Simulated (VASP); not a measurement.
# CaBi2Mo (P1) in VASP: single point with revPBE

Aim: the single point of CaBi2Mo with revPBE.

Program: VASP 6.6.1. These are calculated values, not measurements. Logs are shortened: lines on timing, memory, paths and dates and some standing lists are left out, and cuts for length are marked.

### 1 The structure

The typed cell holds 8 atoms: a = 4.514 Å, b = 4.500 Å, c = 10.768 Å, α = 90.58°, β = 92.25°, γ = 88.98°.

The cell was built by a generator and needn't be a form met in nature.

### 2 Single point, revPBE

INCAR reads:

```
  PREC = Accurate
  ENCUT = 520
  EDIFF = 1E-6
  ISMEAR = -1
  SIGMA = 0.1
  LREAL = False
  LASPH = True
  NELM = 100
  ALGO = Fast
  ISIF = 2
  LWAVE = False
  LCHARG = False
  GGA = RE
  NBANDS = 64
```

KPOINTS reads:

```
Automatic mesh
0
Gamma
  4 4 2
  0 0.5 0
```

POSCAR reads:

```
CaBi2Mo
1.0
    4.5126910000      0.0400260000     -0.0870320000
    0.0400260000      4.4999310000     -0.0221120000
   -0.2142930000     -0.0544460000     10.7658200000
Ca Mo Bi
2 2 4
Direct
    0.9730980000      0.4889130000      0.7258520000
    0.4590640000      0.9308890000      0.2706240000
    0.9818510000      0.9865770000      0.0090980000
    0.4784840000      0.5191930000      0.0085550000
    0.9266390000      0.0397560000      0.4888580000
    0.4784720000      0.4959370000      0.4853750000
    0.9996920000      0.4809480000      0.1320290000
    0.4470760000      0.0403200000      0.8655580000
```

Potentials or basis: VASP PAW PBE potentials, release 64 (Ca_sv, Mo_sv, Bi_d).

Started as:

```sh
> cat potpaw_PBE.64/Ca_sv/POTCAR potpaw_PBE.64/Mo_sv/POTCAR potpaw_PBE.64/Bi_d/POTCAR > POTCAR
> mpirun -np 1 vasp_std > vasp.out
```

OUTCAR:

```text
PREC = Accurate
   ENCUT = 520
   EDIFF = 1E-6
   ISMEAR = -1
   LREAL = False
   LASPH = True
   NELM = 100
   ISIF = 2
   GGA = RE

 ion  position               nearest neighbor table
   1  0.973  0.489  0.726-   5 3.24   8 3.25   6 3.35   6 3.52   8 3.53
   2  0.459  0.931  0.271-   6 3.04   5 3.14   7 3.24   6 3.42   5 3.45   7 3.51   7 3.51
   3  0.982  0.987  0.009-   7 2.58   7 2.64   8 2.67   8 2.82   4 3.05   4 3.12   4 3.27   4 3.31

   4  0.478  0.519  0.009-   7 2.59   8 2.64   7 2.66   8 2.82   3 3.05   3 3.12   3 3.27   3 3.31

   5  0.927  0.040  0.489-   6 2.86   2 3.14   6 3.20   1 3.24   6 3.26   2 3.45   6 3.46
   6  0.478  0.496  0.485-   5 2.86   2 3.04   5 3.20   5 3.26   1 3.35   2 3.42   5 3.46   1 3.52

   7  1.000  0.481  0.132-   3 2.58   4 2.59   3 2.64   4 2.66   2 3.24   2 3.51   2 3.51
   8  0.447  0.040  0.866-   4 2.64   3 2.67   4 2.82   3 2.82   1 3.25   1 3.53

  LATTYP: Found a triclinic cell.
 ALAT       =     6.3166208860
 B/A-ratio  =     0.7124320763
 C/A-ratio  =     1.8224026715
 COS(alpha) =     0.0024896230
 COS(beta)  =     0.2557487336
 COS(gamma) =     0.6996738309

  Lattice vectors:

 A1 = (  -4.4726650000,   4.4599050000,   0.0649200000)
 A2 = (   0.0400260000,   4.4999310000,  -0.0221120000)
 A3 = (  -4.2983980000,   0.0144200000, -10.6787880000)

Analysis of symmetry for initial positions (statically):
=====================================================================
 Subroutine PRICEL returns:
 Original cell was already a primitive cell.

 Routine SETGRP: Setting up the symmetry group for a
 triclinic supercell.

 Subroutine GETGRP returns: Found  1 space group operations
 (whereof  1 operations were pure point group operations)
 out of a pool of  2 trial point group operations.

The static configuration has the point symmetry C_1 .

Analysis of symmetry for dynamics (positions and initial velocities):
=====================================================================
 Subroutine PRICEL returns:
 Original cell was already a primitive cell.

 Routine SETGRP: Setting up the symmetry group for a
 triclinic supercell.

 Subroutine GETGRP returns: Found  1 space group operations
 (whereof  1 operations were pure point group operations)
 out of a pool of  2 trial point group operations.

The dynamic configuration has the point symmetry C_1 .

[... 103 lines left out ...]
   EDIFFG = 0.1E-04   stopping-criterion for IOM
   NSW    =      0    number of steps for IOM
   IBRION =     -1    ionic relax: 0-MD 1-quasi-New 2-CG
   NFREE  =      0    steps in history (QN), initial steepest desc. (CG)
   ISIF   =      2    stress and relaxation
   ISYM   =      2    0-nonsym 1-usesym 2-fastsym
   POTIM  = 0.5000    time-step for ionic-motion
   TEBEG  =    0.0;   TEEND  =   0.0 temperature during run
   PSTRESS=    0.0 pullay stress
   NELECT =     108.0000    total number of electrons
   NUPDOWN=      -1.0000    fix difference up-down
   EMIN   =  10.00;   EMAX   =-10.00  energy-range for DOS
   EFERMI =   0.00;   METHOD = LEGACY
   ISMEAR =    -1;   SIGMA  =   0.10  broadening in eV -4-tet -1-fermi 0-gaus
   EFERMI_NEDOS =   21; number of points for ismear=-14 and -15
   IALGO  =     68    algorithm
   IMIX   =      4    mixing-type and parameters
     AMIX     =   0.40;   BMIX     =  1.00
     AMIX_MAG =   1.60;   BMIX_MAG =  1.00
  volume/ion in A,a.u.               =      27.31       184.32
  Fermi-wavevector in a.u.,A,eV,Ry     =   1.294365  2.445996 22.794956  1.675382
  Thomas-Fermi vector in A             =   2.425953
   LORBIT       =      0    0 simple, 1 ext, 2 COOP (PROOUT), +10 PAW based schemes
   GGA     = RE    functional components
   LHFCALC =     F    Hartree Fock is set to
   AEXX    =    0.0000 exact exchange contribution
   IVDW    =     0    specifies the selected vdW correction
   LEPSILON=     F    determine dielectric tensor
   LRPA    =     F    only Hartree local field effects (RPA)
 non-spin polarized calculation
 RMM-DIIS sequential band-by-band and
  energy-cutoff  :      520.00
  volume of cell :      218.51
 maximum number of plane-waves:      5897
 NGX is ok and might be reduce to    36
   NGX = 17   NGY = 17   NGZ = 41

 number of electron     107.9999997 magnetization

 Free energy of the ion-electron system (eV)
  ---------------------------------------------------
  ext. energy  EPLUGINS =         0.00000000
  ---------------------------------------------------
  free energy    TOTEN  =       -37.14846287 eV

  energy without entropy =      -36.89488611  energy(sigma->0) =      -37.02167449

 E-fermi :   7.0638     XC(G=0): -10.0508

 val. band max:        7.0587159051   @ k =   0.0000   0.3750   0.0000
 cond. band min:       7.0722407716   @ k =   0.2500   0.1250   0.5000
 fundamental gap:      0.0135248665
 Fermi energy:         7.0637692525

 k-point     1 :       0.0000    0.1250    0.0000
  band No.  band energies     occupation
      1     -53.5832      2.00000
      2     -53.5459      2.00000
      3     -34.6308      2.00000
      4     -34.1926      2.00000
      5     -27.8753      2.00000
      6     -27.8574      2.00000
[... 1061 lines left out ...]
     63      10.0442      0.00000
     64      10.3874      0.00000

------------------------ aborting loop because EDIFF is reached ----------------------------------------

  FORCE on cell =-STRESS in cart. coord.  units (eV):
  Direction    XX          YY          ZZ          XY          YZ          ZX
  --------------------------------------------------------------------------------------
  -------------------------------------------------------------------------------------
  Total        9.7642971     12.1623383     11.3237665     -0.5167140      1.5776556     -0.2267995
  in kB       71.5935793     89.1764482     83.0278888     -3.7886401     11.5676539     -1.6629349
  external PRESSURE =      81.2659721 kB  Pullay stress =       0.0000000 kB

 VOLUME and BASIS-vectors are now :
 -----------------------------------------------------------------------------
  energy-cutoff  :      520.00
  volume of cell :      218.51
      direct lattice vectors                 reciprocal lattice vectors
     4.512691000  0.040026000 -0.087032000     0.221699485 -0.001950337  0.004403051
     0.040026000  4.499931000 -0.022112000    -0.001950337  0.222248310  0.001085155
    -0.214293000 -0.054446000 10.765820000     0.001788236  0.000440711  0.092924385

 POSITION                                       TOTAL-FORCE (eV/Angst)
 -----------------------------------------------------------------------------------
      4.25531      2.19950      7.71889        -0.110261      0.404729      0.497523
      2.05088      4.19258      2.85295        -0.015937      0.755843     -1.155117
      4.46833      4.47833     -0.00932        -0.882905     -0.855700     -1.060515
      2.17820      2.35502      0.03898         0.648615      1.383464     -0.648371
      4.07847      0.18937      5.18143         1.282432     -0.887740      0.373294
      2.07503      2.22441      5.17285        -1.068203      0.312416      0.651424
      4.50226      2.19706      1.32376        -0.803742      0.122553      3.878189
      1.83365      0.15221      9.27864         0.950002     -1.235564     -2.536428
 -----------------------------------------------------------------------------------
    total drift:                                0.000546      0.000777     -0.001008

  FREE ENERGIE OF THE ION-ELECTRON SYSTEM (eV)
  ---------------------------------------------------
  free  energy   TOTEN  =       -37.1484628682 eV

  energy  without entropy=      -36.8948861092  energy(sigma->0) =      -37.02167449
```

OSZICAR:

```text
N       E                     dE             d eps       ncg     rms          rms(c)
DAV:   1     0.154704162099E+04    0.15470E+04   -0.54871E+04  2048   0.196E+03
DAV:   2     0.150746178900E+03   -0.13963E+04   -0.13708E+04  2048   0.613E+02
DAV:   3    -0.237382118458E+02   -0.17448E+03   -0.16902E+03  2440   0.222E+02
[... 33 lines left out ...]
RMM:  37    -0.371484578808E+02   -0.18775E-05   -0.19573E-05  1911   0.860E-03    0.204E-02
RMM:  38    -0.371484593344E+02   -0.14536E-05   -0.13905E-05  1959   0.801E-03    0.174E-02
RMM:  39    -0.371484607309E+02   -0.13965E-05   -0.12517E-05  1847   0.731E-03    0.143E-02
RMM:  40    -0.371484618749E+02   -0.11440E-05   -0.89489E-06  1815   0.680E-03    0.112E-02
RMM:  41    -0.371484628682E+02   -0.99332E-06   -0.75414E-06  1809   0.608E-03
   1 F= -.37148463E+02 E0= -.37021674E+02  d E =-.253577E+00
```

stdout:

```text
POSCAR found type information on POSCAR CaMoBi
 POSCAR found :  3 types and       8 ions
 scaLAPACK will be used
 -----------------------------------------------------------------------------
|                                                                             |
|                                                                             |
|     You enforced a specific xc type in the INCAR file but a different       |
|     I HOPE YOU KNOW WHAT YOU ARE DOING!                                     |
|                                                                             |
 -----------------------------------------------------------------------------

 LDA part: xc-table for (Slater+PW92), standard interpolation
 POSCAR, INCAR and KPOINTS ok, starting setup
 FFT: planning ... GRIDC
 FFT: planning ... GRID_SOFT
 FFT: planning ... GRID
 WAVECAR not read
 entering main loop
WARNING in EDDRMM: call to ZHEGV failed, returncode =   8  4     37
```

Run time: 14 min. Hardware: 1 thread of Intel Xeon Platinum 8259CL at 2.50GHz (Skylake/Cascade Lake), shared host; peak memory 0.43 GiB.

What came out:

* Free energy: -37.1485 eV
* Pressure: 8.1 GPa
* Largest force: 3.962 eV/Å
* Band gap on the k mesh: none (metal or under the smearing width)

Forces on the atoms (eV/Å):
```
Ca  -0.110  0.405  0.498
Ca  -0.016  0.756 -1.155
Mo  -0.883 -0.856 -1.061
Mo   0.649  1.383 -0.648
Bi   1.282 -0.888  0.373
Bi  -1.068  0.312  0.651
Bi  -0.804  0.123  3.878
Bi   0.950 -1.236 -2.536
```

Caveat: the PAW data sets were made with another functional, which shifts forces and pressure a little; spin-orbit coupling is left out, which moves the levels of the heavy elements.
